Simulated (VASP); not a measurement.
H on one of the two inequivalent O sites (the other isn't shown) in a 90-atom supercell of La2O3 (space group P-3m1). These are HSE06 screened hybrid, VASP's PBE PAW potentials (set 64) (plane waves; VASP) values and carry that method's errors. Numerical set-up: PREC = Normal, LREAL = Auto, EDIFF = 1E-5, 400 eV cut-off, 1×1×1 Γ-centred mesh, Gaussian smearing of 0.050 eV, potentials La O H.

The supercell is sampled at Γ alone, which is coarse: total energies, pressure and levels can be off, energies of defects by several tenths of an eV. The neutral defect has a spin-polarised start; the +1 state ran without spin.

The cell is small, and no image-charge or alignment corrections are applied, so charged states are rough. Cells without a magnetic element ran without spin where the electron count is even or the host is a metal, so triplet states are missed. The geometries are those relaxed with PBE.

```
charge q  E(defect, q) − E(host) (eV)
--------  ---------------------------
+1                             -1.001
0                               8.922
```

In the host supercell the valence-band maximum lies at 4.833 eV and the gap is 5.37 eV.

Problem. With the elements' solids or diatomic molecules as reservoirs (μ(H) = -3.914 eV, μ(O) = -7.001 eV), what is the formation energy of the neutral defect?

Solution. E_f = 8.922 − (-3.914) + (-7.001) = 5.83 eV.

Problem. Which of these charge states are stable as the Fermi level moves from the valence to the conduction band, and where are the transition levels above the valence-band maximum?

Solution. With E_f(q) = E(q) − E(host) + q(E_VBM + E_F) + const, the lowest state runs +1 → 0, with ε(+1/0) = 5.09 eV. This is so close to the conduction band (gap 5.37 eV) that, with Γ-only sampling and no charge corrections, it stays open whether the neutral state is stable within the gap at all. Negative states are not part of this set.

Runs of the series that failed, ran out of time, didn't relax or are held back are left out.

The cell's shape comes from a PBE relaxation. The neutral defect's total moment is imposed (NUPDOWN = 1, one unpaired electron).
